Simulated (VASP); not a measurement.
**SiSe2 (space group Ibam): computed properties**

These are r2SCAN meta-GGA, VASP's PBE PAW potentials (set 64) (plane waves; VASP 6.6.1) values and carry that method's errors.

```yaml
space_group: Ibam (72)
cell: a = 6.6787 Å, b = 9.4632 Å, c = 5.8869 Å, α = 90.00°, β = 90.00°, γ = 90.00°
volume_per_atom: 31.00 Å³/atom
band gap (over mesh and band path): 2.30 eV
smallest direct gap (over mesh and band path): 2.30 eV
band_edge_character: indirect, X-F0 at 0.75 to X
density: 3.32 g/cm³
```

```xyz
6
Lattice="-3.3393 4.7316 2.9434 3.3393 -4.7316 2.9434 3.3393 4.7316 -2.9434" Properties=species:S:1:pos:R:3 pbc="T T T"
Si     3.3393     4.7316     1.4717
Si     3.3393     4.7316    -1.4717
Se     1.2691    -1.1995     2.9434
Se     2.0702     5.9311     0.0000
Se     1.2691     1.1995     0.0000
Se     2.0702     3.5321     2.9434
```

The path is coarsely sampled, so an indirect gap can come out somewhat too large.

The structure comes from a computed database's SiSe2 entry (Ibam); how it stands against other phases isn't given here. It was relaxed first. Symmetry was kept, so distortions that lower it aren't found.
